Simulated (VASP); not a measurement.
# MoRh (Fm-3m) in VASP: a series of runs, part 2 of 2

VASP 6.6.1.

### Step 6. Single point, PBE, collinear spin

This run uses another cell than the first one, of 16.86 Å³/atom.

File INCAR:

```
SYSTEM = MoRh
PREC = Accurate
ENCUT = 500
EDIFF = 1E-6
ISMEAR = 0
SIGMA = 0.1
LREAL = .FALSE.
LASPH = .TRUE.
NELM = 200
ALGO = Normal
ISIF = 2
LWAVE = .FALSE.
LCHARG = .FALSE.
ISPIN = 2
MAGMOM = 0.39 0
LORBIT = 11
LMAXMIX = 4
GGA = PE
NBANDS = 26
GGA_COMPAT = .FALSE.
```

File KPOINTS:

```
Automatic mesh
0
G
  18 18 18
  0 0 0
```

File POSCAR:

```
MoRh
1.0
    0.0000000000      2.5641520827      2.5641520827
    2.5641520827      0.0000000000      2.5641520827
    2.5641520827      2.5641520827      0.0000000000
Mo Rh
1 1
Direct
    0.5000000000      0.5000000000      0.5000000000
    0.0000000000      0.0000000000      0.0000000000
```

Potentials or basis: VASP PAW PBE potentials, release 64 (Mo_sv, Rh_pv).

Run with:

```
> cat potpaw_PBE.64/Mo_sv/POTCAR potpaw_PBE.64/Rh_pv/POTCAR > POTCAR
> mpirun -np 1 vasp_std > vasp.out
```

OUTCAR:

```text
SYSTEM = MoRh
   PREC = Accurate
   ENCUT = 500
   EDIFF = 1E-6
   ISMEAR = 0
   LREAL = .FALSE.
   LASPH = .TRUE.
   NELM = 200
   ISIF = 2
   ISPIN = 2
   LORBIT = 11
   GGA = PE

 ion  position               nearest neighbor table
   1  0.500  0.500  0.500-   2 2.56   2 2.56   2 2.56   2 2.56   2 2.56   2 2.56
   2  0.000  0.000  0.000-   1 2.56   1 2.56   1 2.56   1 2.56   1 2.56   1 2.56

  LATTYP: Found a face centered cubic cell.
 ALAT       =     5.1283041654

  Lattice vectors:

 A1 = (   0.0000000000,   2.5641520827,   2.5641520827)
 A2 = (   2.5641520827,   0.0000000000,   2.5641520827)
 A3 = (   2.5641520827,   2.5641520827,   0.0000000000)

Analysis of symmetry for initial positions (statically):
=====================================================================
 Subroutine PRICEL returns:
 Original cell was already a primitive cell.

 Routine SETGRP: Setting up the symmetry group for a
 face centered cubic supercell.

 Subroutine GETGRP returns: Found 48 space group operations
 (whereof 48 operations were pure point group operations)
 out of a pool of 48 trial point group operations.

The static configuration has the point symmetry O_h .

Analysis of symmetry for dynamics (positions and initial velocities):
=====================================================================
 Subroutine PRICEL returns:
 Original cell was already a primitive cell.

 Routine SETGRP: Setting up the symmetry group for a
 face centered cubic supercell.

 Subroutine GETGRP returns: Found 48 space group operations
 (whereof 48 operations were pure point group operations)
 out of a pool of 48 trial point group operations.

The dynamic configuration has the point symmetry O_h .

Analysis of structural, dynamic, and magnetic symmetry:
=====================================================================
 Subroutine PRICEL returns:
 Original cell was already a primitive cell.

 Routine SETGRP: Setting up the symmetry group for a
 face centered cubic supercell.

 Subroutine GETGRP returns: Found 48 space group operations
 (whereof 48 operations were pure point group operations)
 out of a pool of 48 trial point group operations.

[... 140 lines left out ...]
 Free energy of the ion-electron system (eV)
  ---------------------------------------------------
  ext. energy  EPLUGINS =         0.00000000
  ---------------------------------------------------
  free energy    TOTEN  =       -16.63352409 eV

  energy without entropy =      -16.61648818  energy(sigma->0) =      -16.62500614

 E-fermi :  10.5844     XC(G=0): -12.7469

 val. band max:       10.5813963969   @ k =  -0.1667   0.2222   0.0556
 cond. band min:      10.5852299630   @ k =  -0.3889   0.1111   0.0000
 fundamental gap:      0.0038335660
 Fermi energy:        10.5843945789

 spin component 1

 k-point     1 :       0.0000    0.0000    0.0000
  band No.  band energies     occupation
      1     -51.0223      1.00000
      2     -36.3712      1.00000
      3     -36.3712      1.00000
      4     -36.3712      1.00000
      5     -25.0404      1.00000
      6     -25.0404      1.00000
[... 685 lines left out ...]
     25      26.7001      0.00000
     26      30.0527      0.00000

 [... further k-points ...]

 spin component 2

 k-point     1 :       0.0000    0.0000    0.0000
  band No.  band energies     occupation
      1     -51.0216      1.00000
      2     -36.3712      1.00000
      3     -36.3712      1.00000
      4     -36.3712      1.00000
      5     -25.0395      1.00000
      6     -25.0395      1.00000
[... 685 lines left out ...]
     25      26.7005      0.00000
     26      30.0530      0.00000

 [... further k-points ...]
[... 5 lines left out ...]
  --------------------------------------------------------------------------------------
  -------------------------------------------------------------------------------------
  Total        0.0597919      0.0597919      0.0597919      0.0000000      0.0000000     -0.0000000
  in kB        2.8411309      2.8411309      2.8411309      0.0000000      0.0000000     -0.0000000
  external PRESSURE =       2.8411309 kB  Pullay stress =       0.0000000 kB

 VOLUME and BASIS-vectors are now :
 -----------------------------------------------------------------------------
  energy-cutoff  :      500.00
  volume of cell :       33.72
      direct lattice vectors                 reciprocal lattice vectors
     0.000000000  2.564152083  2.564152083    -0.194996234  0.194996234  0.194996234
     2.564152083  0.000000000  2.564152083     0.194996234 -0.194996234  0.194996234
     2.564152083  2.564152083  0.000000000     0.194996234  0.194996234 -0.194996234

 POSITION                                       TOTAL-FORCE (eV/Angst)
 -----------------------------------------------------------------------------------
      2.56415      2.56415      2.56415        -0.000000      0.000000      0.000000
      0.00000      0.00000      0.00000         0.000000     -0.000000     -0.000000
 -----------------------------------------------------------------------------------
    total drift:                                0.000000      0.000000      0.000000

  FREE ENERGIE OF THE ION-ELECTRON SYSTEM (eV)
  ---------------------------------------------------
  free  energy   TOTEN  =       -16.6335240876 eV

  energy  without entropy=      -16.6164881846  energy(sigma->0) =      -16.62500614

 total charge

# of ion       s       p       d       tot
------------------------------------------
    1        2.347   6.133   3.839  12.319
    2        0.494   6.269   7.228  13.991
--------------------------------------------------
tot          2.841  12.403  11.066  26.310

 magnetization (x)

# of ion       s       p       d       tot
------------------------------------------
    1        0.000   0.000   0.001   0.001
    2        0.000   0.000   0.000   0.000
--------------------------------------------------
tot          0.000   0.000   0.001   0.001
```

OSZICAR:

```text
N       E                     dE             d eps       ncg     rms          rms(c)
DAV:   1     0.318080045035E+03    0.31808E+03   -0.16487E+04 20320   0.113E+03
DAV:   2    -0.101691146790E+02   -0.32825E+03   -0.31539E+03 21506   0.391E+02
DAV:   3    -0.176781523206E+02   -0.75090E+01   -0.74364E+01 23684   0.645E+01
DAV:   4    -0.177239719843E+02   -0.45820E-01   -0.45807E-01 22906   0.522E+00
DAV:   5    -0.177246189113E+02   -0.64693E-03   -0.64690E-03 24036   0.590E-01    0.145E+01
DAV:   6    -0.170052442744E+02    0.71937E+00   -0.29548E+00 20758   0.115E+01    0.648E+00
DAV:   7    -0.168390483152E+02    0.16620E+00   -0.35794E+00 20986   0.115E+01    0.417E+00
DAV:   8    -0.166355654321E+02    0.20348E+00   -0.41459E-01 21262   0.431E+00    0.102E+00
DAV:   9    -0.166336972158E+02    0.18682E-02   -0.11028E-02 22700   0.664E-01    0.518E-01
DAV:  10    -0.166335212648E+02    0.17595E-03   -0.91581E-04 23336   0.238E-01    0.133E-01
DAV:  11    -0.166335029678E+02    0.18297E-04   -0.33779E-04 23256   0.114E-01    0.362E-02
DAV:  12    -0.166335101636E+02   -0.71958E-05   -0.14426E-05 23268   0.279E-02    0.175E-02
DAV:  13    -0.166335158568E+02   -0.56933E-05   -0.15743E-05 21960   0.228E-02    0.900E-03
DAV:  14    -0.166335169108E+02   -0.10540E-05   -0.10375E-06 13558   0.546E-03    0.726E-03
DAV:  15    -0.166335193730E+02   -0.24621E-05   -0.47200E-06 18494   0.989E-03    0.546E-03
DAV:  16    -0.166335220596E+02   -0.26866E-05   -0.96666E-06 21216   0.139E-02    0.381E-03
DAV:  17    -0.166335233667E+02   -0.13071E-05   -0.48989E-06 19196   0.981E-03    0.222E-03
DAV:  18    -0.166335240876E+02   -0.72086E-06   -0.69061E-06 21102   0.118E-02
   1 F= -.16633524E+02 E0= -.16625006E+02  d E =-.170359E-01  mag=    -0.0003
```

It took 11 min on 1 thread of Intel Xeon 8259CL, shared host; peak memory 0.36 GiB.

Results:

```yaml
Free_energy: -16.6335 eV
Pressure: 0.3 GPa
Net_moment: 0.00 μB per cell
Valence_electrons_inside_the_program's_atomic_spheres: Mo 12.32; Rh 13.99
```

### Step 7. Summary

| task | level | spin | cell | k mesh | gap on the mesh (eV) | pressure (GPa) | moment (μB) |
| --- | --- | --- | --- | --- | --- | --- | --- |
| relaxation of cell and atoms | PBE | off | relaxed from a = 3.510 Å, angles 60.0°, 2 atoms | 6 × 6 × 6 | none | -0.2 | - |
| single point | PBE | collinear, ferromagnetic start | a = 3.628 Å, angles 60.0°, 2 atoms | 6 × 6 × 6 | none | 0.3 | 0.52 |
| single point | PBE | off | a = 3.626 Å, angles 60.0°, 2 atoms | 18 × 18 × 18 | none | 0.3 | - |
| single point | PBEsol | off | a = 3.626 Å, angles 60.0°, 2 atoms | 18 × 18 × 18 | none | -7.2 | - |
| single point | PBE | collinear | a = 3.626 Å, angles 60.0°, 2 atoms | 18 × 18 × 18 | none | 0.3 | 0.00 |

Alike in all rows: potentials or basis VASP PAW PBE potentials, release 64 (Mo_sv, Rh_pv); cutoff (eV) 500; smearing gaussian 0.1 eV.

Caveats: some runs use coarse meshes; the cell stands under tension (at least some runs); the PAW data sets were made with another functional, which shifts forces and pressure a little (at least some runs).

Total energies depend on the potentials used, so only differences within one code and one set of settings carry meaning.

The gap in the log of VASP goes by the Fermi energy; the results here count the filled bands.